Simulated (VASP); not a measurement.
Calculation: PBE GGA with D3 dispersion (Becke-Johnson damping), VASP's PBE PAW potentials (set 64) (plane waves; VASP 6.6.1).

Input for VASP

POSCAR:
```
PtSe2, 4 layers
1.0
  3.7300000000   0.0000000000   0.0000000000
 -1.8650000000   3.2302750000   0.0000000000
  0.0000000000   0.0000000000  33.8308000000
Se Pt
8 4
Cart
  1.8650018650   1.0767572566   8.0000031068
 -0.0000018650   2.1535177434  10.5907996016
  1.8650018650   1.0767572566  13.0800022040
 -0.0000018650   2.1535177434  15.6707986988
  1.8650018650   1.0767572566  18.1600013012
 -0.0000018650   2.1535177434  20.7507977960
  1.8650018650   1.0767572566  23.2400003984
 -0.0000018650   2.1535177434  25.8307968932
  0.0000000000   0.0000000000   9.2953844388
  0.0000000000   0.0000000000  14.3753835360
  0.0000000000   0.0000000000  19.4554164640
  0.0000000000   0.0000000000  24.5354155612
```

### INCAR
```
SYSTEM = PtSe2, 4 layers
PREC = Normal
ENCUT = 400
EDIFF = 1E-5
NELM = 100
ALGO = Normal
LREAL = .FALSE.
LASPH = .TRUE.
ISMEAR = 0
SIGMA = 0.05
GGA = PE
IVDW = 12
LMAXMIX = 6
LWAVE = .TRUE.
LCHARG = .FALSE.
NELMIN = 4
SYMPREC = 1E-4
IBRION = 2
ISIF = 4
NSW = 60
EDIFFG = -0.03
```

File KPOINTS:
```
Automatic mesh
0
Gamma
12 12 1
0 0 0
```

POTCAR, in this order: Se Pt (PBE.64 set). Program: vasp_std.

What VASP printed:

### OUTCAR
```
 ion  position               nearest neighbor table
   1  0.667  0.333  0.236-   9 2.51   9 2.51   9 2.51
   2  0.333  0.667  0.313-   9 2.51   9 2.51   9 2.51
   3  0.667  0.333  0.387-  10 2.51  10 2.51  10 2.51
   4  0.333  0.667  0.463-  10 2.51  10 2.51  10 2.51
   5  0.667  0.333  0.537-  11 2.51  11 2.51  11 2.51
   6  0.333  0.667  0.613-  11 2.51  11 2.51  11 2.51
   7  0.667  0.333  0.687-  12 2.51  12 2.51  12 2.51
   8  0.333  0.667  0.764-  12 2.51  12 2.51  12 2.51
   9  0.000  0.000  0.275-   1 2.51   1 2.51   1 2.51   2 2.51   2 2.51   2 2.51
  10  0.000  0.000  0.425-   3 2.51   3 2.51   3 2.51   4 2.51   4 2.51   4 2.51
  11  0.000  0.000  0.575-   6 2.51   6 2.51   6 2.51   5 2.51   5 2.51   5 2.51
  12  0.000  0.000  0.725-   8 2.51   8 2.51   8 2.51   7 2.51   7 2.51   7 2.51
  LATTYP: Found a hexagonal cell.
 ALAT       =     3.7300000000
 C/A-ratio  =     9.0699195710
 Subroutine PRICEL returns:
 Original cell was already a primitive cell.
 Subroutine GETGRP returns: Found 12 space group operations
The static configuration has the point symmetry D_3d.
The dynamic configuration has the point symmetry D_3d.
 Subroutine INISYM returns: Found 12 space group operations
 Subroutine IBZKPT returns following result:
 Found     19 irreducible k-points:

 Following reciprocal coordinates:
            Coordinates               Weight
  0.000000  0.000000  0.000000      1.000000
  0.083333 -0.000000  0.000000      6.000000
  0.166667  0.000000  0.000000      6.000000
  0.250000 -0.000000  0.000000      6.000000
  0.333333 -0.000000  0.000000      6.000000
  0.416667  0.000000  0.000000      6.000000
  0.500000 -0.000000  0.000000      3.000000
  0.083333  0.083333  0.000000      6.000000
  0.166667  0.083333  0.000000     12.000000
  0.250000  0.083333  0.000000     12.000000
  0.333333  0.083333  0.000000     12.000000
  0.416667  0.083333  0.000000     12.000000
  0.166667  0.166667  0.000000      6.000000
  0.250000  0.166667  0.000000     12.000000
  0.333333  0.166667  0.000000     12.000000
  0.416667  0.166667  0.000000      6.000000
  0.250000  0.250000  0.000000      6.000000
  0.333333  0.250000  0.000000     12.000000
  0.333333  0.333333  0.000000      2.000000
   k-points           NKPTS =     19   k-points in BZ     NKDIM =     19   number of bands    NBANDS=     52
   number of dos      NEDOS =    301   number of ions     NIONS =     12
   total plane-waves  NPLWV =  54432
   dimension x,y,z NGX =    18 NGY =   18 NGZ =  168
   dimension x,y,z NGXF=    36 NGYF=   36 NGZF=  336
   ions per type =               8   4
   PREC   = normal    normal or accurate (medium, high low for compatibility)
   ISTART =      0    job   : 0-new  1-cont  2-samecut
   ICHARG =      2    charge: 1-file 2-atom 10-const
   ISPIN  =      1    spin polarized calculation?
   LNONCOLLINEAR =      F non collinear calculations
   LSORBIT =      F    spin-orbit coupling
   INIWAV =      1    electr: 0-lowe 1-rand  2-diag
   ENCUT  =  400.0 eV  29.40 Ry    5.42 a.u.   6.08  6.08 55.17*2*pi/ulx,y,z
   NELM   =    100;   NELMIN=  4; NELMDL= -5     # of ELM steps
   EDIFF  = 0.1E-04   stopping-criterion for ELM
   LREAL  =      F    real-space projection
   NLSPLINE    = F    spline interpolate recip. space projectors
   LMAXMIX     =    6 max onsite mixed and CHGCAR
   VOSKOWN=      0    Vosko Wilk Nusair interpolation
   EDIFFG = -.3E-01   stopping-criterion for IOM
   NSW    =     60    number of steps for IOM
   NBLOCK =      1;   KBLOCK =     60    inner block; outer block
   IBRION =      2    ionic relax: 0-MD 1-quasi-New 2-CG
   NFREE  =      1    steps in history (QN), initial steepest desc. (CG)
   ISIF   =      4    stress and relaxation
   ISYM   =      2    0-nonsym 1-usesym 2-fastsym
   TEIN   =    0.0    initial temperature
   TEBEG  =    0.0;   TEEND  =   0.0 temperature during run
...
```

File OSZICAR:
```
...
DAV:   1    -0.568643905414E+02    0.34861E-01   -0.28744E+01  1976   0.183E+01    0.139E+00
DAV:   2    -0.569326637315E+02   -0.68273E-01   -0.72081E-01  2132   0.333E+00    0.739E-01
DAV:   3    -0.569306433347E+02    0.20204E-02   -0.19462E-02  2168   0.747E-01    0.498E-01
DAV:   4    -0.569308217752E+02   -0.17844E-03   -0.14691E-02  2492   0.717E-01    0.309E-01
DAV:   5    -0.569299105533E+02    0.91122E-03   -0.14305E-02  2320   0.750E-01    0.125E-01
DAV:   6    -0.569298835700E+02    0.26983E-04   -0.25907E-03  2156   0.271E-01    0.621E-02
DAV:   7    -0.569298554598E+02    0.28110E-04   -0.32949E-04  2220   0.705E-02    0.349E-02
DAV:   8    -0.569298415261E+02    0.13934E-04   -0.23722E-04  2008   0.561E-02    0.165E-02
DAV:   9    -0.569298409739E+02    0.55224E-06   -0.45612E-05  1824   0.258E-02
  13 F= -.62097955E+02 E0= -.62095668E+02  d E =-.782997E-02
       N       E                     dE             d eps       ncg     rms          rms(c)
DAV:   1    -0.569295515197E+02    0.29001E-03   -0.63744E-03  1976   0.268E-01    0.179E-02
DAV:   2    -0.569295640203E+02   -0.12501E-04   -0.13275E-04  2128   0.477E-02    0.108E-02
DAV:   3    -0.569295635793E+02    0.44093E-06   -0.59869E-06   988   0.143E-02    0.709E-03
DAV:   4    -0.569295640591E+02   -0.47977E-06   -0.40417E-06   988   0.131E-02
  14 F= -.62098062E+02 E0= -.62095772E+02  d E =-.106881E-03
       N       E                     dE             d eps       ncg     rms          rms(c)
DAV:   1    -0.569286158450E+02    0.94773E-03   -0.57027E-02  1976   0.801E-01    0.528E-02
DAV:   2    -0.569287295295E+02   -0.11368E-03   -0.11987E-03  2100   0.142E-01    0.320E-02
DAV:   3    -0.569287251402E+02    0.43893E-05   -0.32130E-05  1456   0.303E-02    0.209E-02
DAV:   4    -0.569287276557E+02   -0.25155E-05   -0.30663E-05  1240   0.339E-02
  15 F= -.62098377E+02 E0= -.62096082E+02  d E =-.422172E-03
       N       E                     dE             d eps       ncg     rms          rms(c)
DAV:   1    -0.569265936041E+02    0.21315E-02   -0.22780E-01  1976   0.160E+00    0.105E-01
DAV:   2    -0.569270501040E+02   -0.45650E-03   -0.47880E-03  2100   0.284E-01    0.644E-02
DAV:   3    -0.569270337328E+02    0.16371E-04   -0.14515E-04  2148   0.639E-02    0.417E-02
DAV:   4    -0.569270389416E+02   -0.52088E-05   -0.11795E-04  2164   0.659E-02    0.262E-02
DAV:   5    -0.569270361495E+02    0.27920E-05   -0.11761E-04  1920   0.658E-02    0.950E-03
DAV:   6    -0.569270359553E+02    0.19423E-06   -0.15955E-05   988   0.218E-02
  16 F= -.62098990E+02 E0= -.62096692E+02  d E =-.103523E-02
       N       E                     dE             d eps       ncg     rms          rms(c)
DAV:   1    -0.569218055232E+02    0.52306E-02   -0.91238E-01  1976   0.320E+00    0.213E-01
DAV:   2    -0.569236652521E+02   -0.18597E-02   -0.19350E-02  2088   0.569E-01    0.127E-01
DAV:   3    -0.569236055636E+02    0.59689E-04   -0.46905E-04  2160   0.107E-01    0.807E-02
DAV:   4    -0.569236069254E+02   -0.13618E-05   -0.44118E-04  2340   0.118E-01    0.442E-02
DAV:   5    -0.569235917208E+02    0.15205E-04   -0.38408E-04  2204   0.120E-01    0.192E-02
DAV:   6    -0.569235889297E+02    0.27911E-05   -0.51325E-05  1592   0.406E-02
  17 F= -.62100158E+02 E0= -.62097846E+02  d E =-.220353E-02
       N       E                     dE             d eps       ncg     rms          rms(c)
DAV:   1    -0.569093340715E+02    0.14258E-01   -0.36505E+00  1976   0.641E+00    0.427E-01
DAV:   2    -0.569167667730E+02   -0.74327E-02   -0.77215E-02  2088   0.114E+00    0.255E-01
DAV:   3    -0.569165219694E+02    0.24480E-03   -0.18318E-03  2160   0.208E-01    0.161E-01
DAV:   4    -0.569165195360E+02    0.24334E-05   -0.17591E-03  2324   0.232E-01    0.851E-02
DAV:   5    -0.569164512702E+02    0.68266E-04   -0.14492E-03  2360   0.233E-01    0.381E-02
DAV:   6    -0.569164392924E+02    0.11978E-04   -0.19374E-04  2204   0.790E-02    0.236E-02
DAV:   7    -0.569164349815E+02    0.43109E-05   -0.57155E-05  1952   0.289E-02
  18 F= -.62102256E+02 E0= -.62099916E+02  d E =-.430144E-02
       N       E                     dE             d eps       ncg     rms          rms(c)
DAV:   1    -0.568727571969E+02    0.43682E-01   -0.14626E+01  1976   0.128E+01    0.865E-01
DAV:   2    -0.569024273915E+02   -0.29670E-01   -0.30803E-01  2088   0.228E+00    0.511E-01
DAV:   3    -0.569014255940E+02    0.10018E-02   -0.74069E-03  2160   0.418E-01    0.322E-01
DAV:   4    -0.569014189930E+02    0.66011E-05   -0.75066E-03  2324   0.483E-01    0.173E-01
DAV:   5    -0.569010663644E+02    0.35263E-03   -0.60336E-03  2344   0.467E-01    0.740E-02
DAV:   6    -0.569010316611E+02    0.34703E-04   -0.73146E-04  2212   0.150E-01    0.467E-02
DAV:   7    -0.569010127766E+02    0.18885E-04   -0.21589E-04  2180   0.568E-02    0.162E-02
DAV:   8    -0.569010111500E+02    0.16266E-05   -0.38326E-05  1208   0.358E-02
  19 F= -.62105424E+02 E0= -.62103032E+02  d E =-.746867E-02
       N       E                     dE             d eps       ncg     rms          rms(c)
DAV:   1    -0.567517233406E+02    0.14929E+00   -0.58759E+01  1976   0.258E+01    0.180E+00
DAV:   2    -0.568715425972E+02   -0.11982E+00   -0.12426E+00  2080   0.457E+00    0.103E+00
DAV:   3    -0.568676661282E+02    0.38765E-02   -0.29505E-02  2168   0.815E-01    0.647E-01
DAV:   4    -0.568673669170E+02    0.29921E-03   -0.30052E-02  2340   0.954E-01    0.342E-01
DAV:   5    -0.568658356047E+02    0.15313E-02   -0.22927E-02  2356   0.896E-01    0.148E-01
DAV:   6    -0.568657168215E+02    0.11878E-03   -0.26823E-03  2212   0.293E-01    0.911E-02
DAV:   7    -0.568656590147E+02    0.57807E-04   -0.89748E-04  2180   0.115E-01    0.328E-02
DAV:   8    -0.568656412184E+02    0.17796E-04   -0.17547E-04  2328   0.797E-02    0.213E-02
DAV:   9    -0.568656430706E+02   -0.18522E-05   -0.29006E-05  1252   0.195E-02
  20 F= -.62107588E+02 E0= -.62105100E+02  d E =-.963294E-02
       N       E                     dE             d eps       ncg     rms          rms(c)
DAV:   1    -0.568683089394E+02   -0.26677E-02   -0.56660E-01  1976   0.252E+00    0.166E-01
DAV:   2    -0.568694626890E+02   -0.11537E-02   -0.11992E-02  2108   0.449E-01    0.996E-02
DAV:   3    -0.568694187424E+02    0.43947E-04   -0.33276E-04  2164   0.947E-02    0.652E-02
DAV:   4    -0.568694251316E+02   -0.63892E-05   -0.31729E-04  2420   0.105E-01    0.400E-02
DAV:   5    -0.568694054865E+02    0.19645E-04   -0.30527E-04  2148   0.105E-01    0.152E-02
DAV:   6    -0.568694054983E+02   -0.11800E-07   -0.39223E-05  1424   0.334E-02
  21 F= -.62107633E+02 E0= -.62105154E+02  d E =-.967788E-02
       N       E                     dE             d eps       ncg     rms          rms(c)
DAV:   1    -0.568712760641E+02   -0.18706E-02   -0.10855E-01  1976   0.112E+00    0.881E-02
DAV:   2    -0.568715383037E+02   -0.26224E-03   -0.28676E-03  2132   0.206E-01    0.469E-02
DAV:   3    -0.568715330878E+02    0.52159E-05   -0.63021E-05  2212   0.356E-02    0.286E-02
DAV:   4    -0.568715326908E+02    0.39700E-06   -0.20541E-05  1204   0.190E-02
  22 F= -.62107828E+02 E0= -.62105357E+02  d E =-.194890E-03
       N       E                     dE             d eps       ncg     rms          rms(c)
DAV:   1    -0.568753272189E+02   -0.37941E-02   -0.97658E-01  1976   0.335E+00    0.261E-01
DAV:   2    -0.568776843119E+02   -0.23571E-02   -0.25489E-02  2152   0.613E-01    0.139E-01
DAV:   3    -0.568776179386E+02    0.66373E-04   -0.58114E-04  2204   0.115E-01    0.889E-02
DAV:   4    -0.568776219331E+02   -0.39945E-05   -0.43985E-04  2360   0.116E-01    0.472E-02
DAV:   5    -0.568776056638E+02    0.16269E-04   -0.44014E-04  2212   0.129E-01    0.251E-02
DAV:   6    -0.568776029685E+02    0.26953E-05   -0.76902E-05  1848   0.521E-02
  23 F= -.62108107E+02 E0= -.62105657E+02  d E =-.474764E-03
```

File OUTCAR:
```
------------------------ aborting loop because EDIFF is reached ----------------------------------------
 Edisp (eV)   -5.23050
  FORCE on cell =-STRESS in cart. coord.  units (eV):
  Direction    XX          YY          ZZ          XY          YZ          ZX
  --------------------------------------------------------------------------------------
  Total      -0.16337    -0.16337    -0.16353    -0.00000    -0.00000     0.00000
  in kB      -0.64214    -0.64214    -0.64276    -0.00000    -0.00000     0.00000
  external pressure =       -0.64 kB  Pullay stress =        0.00 kB
  volume of cell :      407.62
      direct lattice vectors                 reciprocal lattice vectors
     3.753801542 -0.000000000 -0.000000000     0.266396609  0.153804162  0.000000000
    -1.876900771  3.250887317 -0.000000000     0.000000000  0.307608324  0.000000000
     0.000000000 -0.000000000 33.403145963     0.000000000  0.000000000  0.029937300
 POSITION                                       TOTAL-FORCE (eV/Angst)
 -----------------------------------------------------------------------------------
      1.87690      1.08363      8.07184         0.000000      0.000000     -0.005349
     -0.00000      2.16726     10.65972         0.000000     -0.000000      0.006608
      1.87690      1.08363     12.95568         0.000000     -0.000000      0.012747
     -0.00000      2.16726     15.53725         0.000000     -0.000000      0.013604
      1.87690      1.08363     17.86590        -0.000000      0.000000     -0.013604
     -0.00000      2.16726     20.44747        -0.000000      0.000000     -0.012747
      1.87690      1.08363     22.74343        -0.000000      0.000000     -0.006608
     -0.00000      2.16726     25.33130        -0.000000     -0.000000      0.005349
      0.00000     -0.00000      9.38311        -0.000000      0.000000     -0.014954
      0.00000     -0.00000     14.24507         0.000000     -0.000000      0.028120
      0.00000     -0.00000     19.15808        -0.000000      0.000000     -0.028120
      0.00000     -0.00000     24.02003         0.000000     -0.000000      0.014954
 -----------------------------------------------------------------------------------
    total drift:                               -0.000000      0.000000      0.000000
  FREE ENERGIE OF THE ION-ELECTRON SYSTEM (eV)
  ---------------------------------------------------
  free  energy   TOTEN  =       -62.1081074823 eV

  energy  without entropy=      -62.1032072668  energy(sigma->0) =      -62.10565737

 reached required accuracy - stopping structural energy minimisation
```
(Selected blocks of OUTCAR.)

**CONTCAR**
```
PtSe2, 4 layers
   1.00000000000000
     3.7538015421245134   -0.0000000000000004   -0.0000000000000004
    -1.8769007710622567    3.2508873168506134   -0.0000000000000009
     0.0000000000000003   -0.0000000000000102   33.4031459625825136
  Se              Pt
     8     4
Direct
     0.6666669999999968    0.3333330000000032    0.2416492425235884
     0.3333330000000032    0.6666669999999968    0.3191231669434827
     0.6666669999999968    0.3333330000000032    0.3878580498013289
     0.3333330000000032    0.6666669999999968    0.4651432844073324
     0.6666669999999968    0.3333330000000032    0.5348567155926678
     0.3333330000000032    0.6666669999999968    0.6121419501986709
     0.6666669999999968    0.3333330000000032    0.6808768330565177
     0.3333330000000032    0.6666669999999968    0.7583507574764117
     0.0000000000000000    0.0000000000000000    0.2809050297935600
     0.0000000000000000    0.0000000000000000    0.4264589196392927
     0.0000000000000000    0.0000000000000000    0.5735410803607072
     0.0000000000000000    0.0000000000000000    0.7190949702064400
```

The cell is a sheet with vacuum, built from PtSe2 (1T layered).
